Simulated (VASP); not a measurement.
Computed with PBE GGA, VASP's PBE PAW potentials (set 64) (plane waves; VASP 6.6.1).

The input files of a VASP run:

INCAR:
```
# general
SYSTEM  = Ni(110) slab
PREC    = Normal
ENCUT   = 400   # plane-wave cut-off (eV)
LREAL   = .FALSE.   # projection in real space or not
LASPH   = .TRUE.   # aspherical one-centre terms

# electronic loop
EDIFF   = 1E-6   # SCF stop (eV)
NELM    = 100
NELMIN  = 4
ALGO    = Normal
LMAXMIX = 4   # l cut-off of mixed one-centre charges

# smearing
ISMEAR  = 1   # Methfessel-Paxton
SIGMA   = 0.1

# functional
GGA     = PE

# spin
ISPIN   = 2   # spin-polarised
MAGMOM  = 8*0.8

# output
LWAVE   = .FALSE.
LCHARG  = .FALSE.
LORBIT  = 11   # lm-projected
LVHAR   = .TRUE.

# other
LDIPOL  = .TRUE.
IDIPOL  = 3
DIPOL   = 0.5 0.5 0.5
```

**KPOINTS**
```
Automatic mesh
0
Gamma
11 8 1
0 0 0
```

**POSCAR**
```
Ni(110) slab
1.0
  2.4861497873   0.0000000000   0.0000000000
  0.0000000000   3.5159465633   0.0000000000
  0.0000000000   0.0000000000  24.9273249828
Ni
8
Cart
  1.2430748937   1.7579732816   8.2138032215
  0.0000000000   0.0000000000   9.3233623186
  1.2430748937   1.7579732816  10.5982425883
  0.0000000000   0.0000000000  11.8556544667
  1.2430748937   1.7579732816  13.0716705161
  0.0000000000   0.0000000000  14.3290823945
  1.2430748937   1.7579732816  15.6039626642
  0.0000000000   0.0000000000  16.7135217613
```

POTCAR, in this order: Ni (PBE.64 set). Program: vasp_std. Read from the step before: WAVECAR.

The run wrote:

File OSZICAR:
```
       N       E                     dE             d eps       ncg     rms          rms(c)
DAV:   1    -0.413131689840E+02   -0.41313E+02   -0.49699E-03  9328   0.115E+00    0.931E-01
DAV:   2    -0.417874288539E+02   -0.47426E+00   -0.13029E+00  7516   0.180E+01    0.145E+01
DAV:   3    -0.413012977044E+02    0.48613E+00   -0.11969E+00  7356   0.156E+01    0.418E-01
DAV:   4    -0.413102696739E+02   -0.89720E-02   -0.13129E-02  6920   0.126E+00    0.302E-01
DAV:   5    -0.413107958123E+02   -0.52614E-03   -0.22747E-03  6562   0.997E-01    0.198E-01
DAV:   6    -0.413108379893E+02   -0.42177E-04   -0.71167E-04  6577   0.490E-01    0.132E-01
DAV:   7    -0.413107825860E+02    0.55403E-04   -0.19233E-04  6619   0.310E-01    0.290E-02
DAV:   8    -0.413107843727E+02   -0.17867E-05   -0.27913E-05  6543   0.513E-02    0.194E-02
DAV:   9    -0.413107890765E+02   -0.47038E-05   -0.24646E-06  4456   0.239E-02    0.104E-02
DAV:  10    -0.413107991885E+02   -0.10112E-04   -0.19750E-06  4362   0.170E-02    0.744E-03
DAV:  11    -0.413108061315E+02   -0.69431E-05   -0.96948E-07  4037   0.717E-03    0.678E-03
DAV:  12    -0.413108114887E+02   -0.53572E-05   -0.29745E-07  3758   0.727E-03    0.217E-03
DAV:  13    -0.413108158279E+02   -0.43392E-05   -0.12294E-07  3710   0.345E-03    0.833E-04
DAV:  14    -0.413108191509E+02   -0.33230E-05   -0.66203E-08  3703   0.202E-03    0.780E-04
DAV:  15    -0.413108213879E+02   -0.22370E-05   -0.35626E-08  3670   0.162E-03    0.318E-04
DAV:  16    -0.413108234180E+02   -0.20301E-05   -0.23071E-08  3678   0.120E-03    0.315E-04
DAV:  17    -0.413108249501E+02   -0.15321E-05   -0.22433E-08  3636   0.102E-03    0.242E-04
DAV:  18    -0.413108251167E+02   -0.16658E-06   -0.61241E-09  3692   0.522E-04
   1 F= -.41310825E+02 E0= -.41312279E+02  d E =0.436046E-02  mag=     5.1612
```

File OUTCAR:
```
------------------------ aborting loop because EDIFF is reached ----------------------------------------
  FORCE on cell =-STRESS in cart. coord.  units (eV):
  Direction    XX          YY          ZZ          XY          YZ          ZX
  --------------------------------------------------------------------------------------
  Total       -2.0303803     -1.5097892     -0.3014304      0.0000000      0.0000000      0.0000000
  in kB      -14.9294133    -11.1014997     -2.2164217      0.0000000      0.0000000      0.0000000
  external PRESSURE =      -9.4157782 kB  Pullay stress =       0.0000000 kB
  volume of cell :      217.89
      direct lattice vectors                 reciprocal lattice vectors
     2.486149787  0.000000000  0.000000000     0.402228379  0.000000000  0.000000000
     0.000000000  3.515946563  0.000000000     0.000000000  0.284418430  0.000000000
     0.000000000  0.000000000 24.927324983     0.000000000  0.000000000  0.040116619
 POSITION                                       TOTAL-FORCE (eV/Angst)
 -----------------------------------------------------------------------------------
      1.24307      1.75797      8.21380         0.000000      0.000000     -0.004394
      0.00000      0.00000      9.32336         0.000000      0.000000      0.006309
      1.24307      1.75797     10.59824         0.000000      0.000000     -0.001748
      0.00000      0.00000     11.85565         0.000000      0.000000     -0.003562
      1.24307      1.75797     13.07167         0.000000      0.000000      0.003562
      0.00000      0.00000     14.32908         0.000000      0.000000      0.001748
      1.24307      1.75797     15.60396         0.000000      0.000000     -0.006309
      0.00000      0.00000     16.71352         0.000000      0.000000      0.004394
 -----------------------------------------------------------------------------------
    total drift:                                0.000000      0.000000      0.000000
  FREE ENERGIE OF THE ION-ELECTRON SYSTEM (eV)
  ---------------------------------------------------
  free  energy   TOTEN  =       -41.3108251167 eV

  energy  without entropy=      -41.3151855751  energy(sigma->0) =      -41.31227860

 total charge

# of ion       s       p       d       tot
------------------------------------------
    1        0.486   0.328   8.333   9.148
    2        0.501   0.480   8.312   9.292
    3        0.498   0.497   8.316   9.311
    4        0.498   0.496   8.317   9.311
    5        0.498   0.496   8.317   9.311
    6        0.498   0.497   8.316   9.311
    7        0.501   0.480   8.312   9.292
    8        0.486   0.328   8.333   9.148
--------------------------------------------------
tot          3.966   3.602  66.556  74.124

 magnetization (x)

# of ion       s       p       d       tot
------------------------------------------
    1       -0.001  -0.017   0.760   0.742
    2       -0.008  -0.027   0.649   0.614
    3       -0.008  -0.027   0.691   0.656
    4       -0.007  -0.027   0.642   0.608
    5       -0.007  -0.027   0.642   0.608
    6       -0.008  -0.027   0.691   0.656
    7       -0.008  -0.027   0.649   0.614
    8       -0.001  -0.017   0.760   0.742
--------------------------------------------------
tot         -0.047  -0.197   5.484   5.240
```
(Selected blocks of OUTCAR.)

File OUTCAR:
```
 val. band max:        1.1207287822   @ k =   0.3636   0.2500   0.0000

 cond. band min:       1.1209339147   @ k =   0.2727   0.1250   0.0000


 Fermi energy:         1.1208330926

 spin component 1

 k-point     1 :       0.0000    0.0000    0.0000
  band No.  band energies     occupation
      1      -7.5787      1.00000
      2      -6.6218      1.00000
      3      -5.1983      1.00000
      4      -3.6350      1.00000
      5      -3.3585      1.00000
      6      -3.0191      1.00000
      7      -2.9708      1.00000
      8      -2.7712      1.00000
      9      -2.5923      1.00000
     10      -2.3501      1.00000
     11      -2.0436      1.00000
     12      -1.8884      1.00000
     13      -1.8264      1.00000
     14      -1.7351      1.00000
     15      -1.5423      1.00000
     16      -1.4786      1.00000
     17      -1.3252      1.00000
     18      -1.2541      1.00000
     19      -1.2261      1.00000
     20      -1.1990      1.00000
     21      -1.0938      1.00000
     22      -1.0142      1.00000
     23      -0.9820      1.00000
     24      -0.8812      1.00000
     25      -0.8344      1.00000
     26      -0.5517      1.00000
     27      -0.4869      1.00000
     28      -0.4048      1.00000
     29      -0.3264      1.00000
     30      -0.2701      1.00000
     31      -0.2161      1.00000
     32      -0.1822      1.00000
     33      -0.1785      1.00000
     34      -0.1041      1.00000
     35       0.0019      1.00000
     36       0.0080      1.00000
     37       0.0706      1.00000
     38       0.3536      1.00000
     39       0.3757      1.00000
     40       0.4346      1.00000
     41       0.4762      1.00000
     42       0.5351      1.00000
     43       0.5736      1.00000
     44       0.6505      1.00000
     45       1.5418     -0.00000
     46       3.2381      0.00000
     47       4.2488      0.00000
     48       4.9107      0.00000
     49       5.6503      0.00000
...
```

The cell is a thin slab with vacuum, built from Ni (fcc): (110) face.
